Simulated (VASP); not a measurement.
VASP input:

File KPOINTS:
```
Automatic mesh
0
Gamma
7 7 4
0 0 0
```

### INCAR
```
SYSTEM = BeO
PREC = Accurate
ENCUT = 520
EDIFF = 1E-6
NELM = 100
ALGO = Normal
LREAL = .FALSE.
LASPH = .TRUE.
ISMEAR = 0
SIGMA = 0.05
GGA = PE
LWAVE = .FALSE.
LCHARG = .FALSE.
ISIF = 2
IBRION = 2
NSW = 2
EDIFFG = -0.01
```

### POSCAR
```
BeO
1
    1.3500000000    -2.3382690000     0.0000000000
    1.3500000000     2.3382690000     0.0000000000
    0.0000000000     0.0000000000     4.3800000000
Be O
2 2
Direct
  0.7004197747   0.3884691142   0.5000000000
  0.3333330000   0.6666670000   0.0000000000
  0.6666670000   0.3333330000   0.8780000000
  0.3333330000   0.6666670000   0.3780000000
```

POTCAR, in this order: Be O (PBE.64 set). Program: vasp_std.

Output of the run:

**standard output**
```
 POSCAR found type information on POSCAR BeO
 POSCAR found :  2 types and       4 ions
 Reading from existing POTCAR
 Reading from existing POTCAR
 LDA part: xc-table for (Slater+PW92), standard interpolation
 POSCAR, INCAR and KPOINTS ok, starting setup
 WAVECAR not read
 entering main loop
       N       E                     dE             d eps       ncg     rms          rms(c)
DAV:   1     0.604104325460E+02    0.60410E+02   -0.88682E+03  2400   0.127E+03
DAV:   2    -0.273764006783E+02   -0.87787E+02   -0.82169E+02  3008   0.281E+02
DAV:   3    -0.305783076121E+02   -0.32019E+01   -0.31887E+01  3156   0.575E+01
DAV:   4    -0.306033624828E+02   -0.25055E-01   -0.25045E-01  2860   0.574E+00
DAV:   5    -0.306036721448E+02   -0.30966E-03   -0.30963E-03  3116   0.550E-01    0.917E+00
DAV:   6    -0.283822642964E+02    0.22214E+01   -0.75786E+00  2812   0.250E+01    0.292E+00
DAV:   7    -0.283663284601E+02    0.15936E-01   -0.15489E-01  2852   0.394E+00    0.186E+00
DAV:   8    -0.283737425765E+02   -0.74141E-02   -0.42518E-02  2580   0.297E+00    0.266E-01
DAV:   9    -0.283726603806E+02    0.10822E-02   -0.35300E-03  3140   0.600E-01    0.708E-02
DAV:  10    -0.283729547875E+02   -0.29441E-03   -0.67045E-04  2732   0.233E-01    0.450E-02
DAV:  11    -0.283729320095E+02    0.22778E-04   -0.98509E-05  3064   0.959E-02    0.849E-03
DAV:  12    -0.283729326260E+02   -0.61649E-06   -0.44212E-06  2768   0.226E-02
   1 F= -.28372933E+02 E0= -.28372933E+02  d E =-.283729E+02
 curvature:   0.00 expect dE= 0.000E+00 dE for cont linesearch  0.000E+00
 trial: gam= 0.00000 g(F)=  0.118E+00 g(S)=  0.000E+00 ort = 0.000E+00 (trialstep = 0.100E+01)
 search vector abs. value=  0.118E+00
 bond charge predicted
       N       E                     dE             d eps       ncg     rms          rms(c)
DAV:   1    -0.284264401036E+02   -0.53508E-01   -0.13646E+01  2556   0.363E+01    0.580E-01
DAV:   2    -0.284469787659E+02   -0.20539E-01   -0.25548E-01  3120   0.510E+00    0.357E-01
DAV:   3    -0.284437675469E+02    0.32112E-02   -0.33661E-03  2916   0.814E-01    0.169E-01
DAV:   4    -0.284431813420E+02    0.58620E-03   -0.32277E-03  3064   0.658E-01    0.506E-02
DAV:   5    -0.284432066123E+02   -0.25270E-04   -0.46689E-04  2904   0.227E-01    0.311E-02
DAV:   6    -0.284432107965E+02   -0.41842E-05   -0.12715E-05  3056   0.527E-02    0.178E-02
DAV:   7    -0.284432058378E+02    0.49588E-05   -0.97985E-06  2968   0.440E-02    0.298E-03
DAV:   8    -0.284432059818E+02   -0.14400E-06   -0.34988E-06  2636   0.226E-02
   2 F= -.28443206E+02 E0= -.28443206E+02  d E =-.702734E-01
 trial-energy change:   -0.070273  1 .order   -0.069364   -0.117811   -0.020916
 step:   1.2022(harm=  1.2159)  dis= 0.05267  next Energy=   -28.445328 (dE=-0.724E-01)
```

### OUTCAR
```
------------------------ aborting loop because EDIFF is reached ----------------------------------------
  FORCE on cell =-STRESS in cart. coord.  units (eV):
  Direction    XX          YY          ZZ          XY          YZ          ZX
  --------------------------------------------------------------------------------------
  Total        0.4690157      0.6118484      0.7530455     -0.0219634     -0.0398630     -0.0163724
  in kB       27.1747529     35.4504745     43.6314329     -1.2725561     -2.3096590     -0.9486190
  external PRESSURE =      35.4188868 kB  Pullay stress =       0.0000000 kB
  volume of cell :       27.65
      direct lattice vectors                 reciprocal lattice vectors
     1.350000000 -2.338269000  0.000000000     0.370370370 -0.213833396  0.000000000
     1.350000000  2.338269000  0.000000000     0.370370370  0.213833396  0.000000000
     0.000000000  0.000000000  4.380000000     0.000000000  0.000000000  0.228310502
 POSITION                                       TOTAL-FORCE (eV/Angst)
 -----------------------------------------------------------------------------------
      1.41464     -0.74564      2.19988        -0.277486     -0.256123     -0.210484
      1.35134      0.77982      0.00068         0.169365      0.060970      0.025342
      1.36020     -0.77519      3.84388         0.053588      0.027432     -0.021479
      1.39381      0.79101      1.64684         0.054533      0.167721      0.206621
 -----------------------------------------------------------------------------------
    total drift:                                0.000815      0.000090      0.000220
  FREE ENERGIE OF THE ION-ELECTRON SYSTEM (eV)
  ---------------------------------------------------
  free  energy   TOTEN  =       -28.4432059818 eV

  energy  without entropy=      -28.4432059818  energy(sigma->0) =      -28.44320598
```
(Selected blocks of OUTCAR.)

Question: Read the log: what went wrong, and how is it fixed?

Answer: The cause: NSW is too small for the relaxation to finish. Convergence was not reached. Against the sound run, the energy per atom (σ→0) goes up by 0.003 eV/atom; the pressure rises by 0.07 GPa; the largest force rises by 0.424 eV/Å. To mend it, set NSW = 40.

The mended run (PBE GGA, plane waves, VASP's PBE PAW potentials (set 64)) converges, and its OSZICAR ends with
```
  11 F= -.28455967E+02 E0= -.28455967E+02  d E =-.949477E-04
```

The compound is BeO in the wurtzite structure. In the starting cell atoms are displaced from their ideal sites.
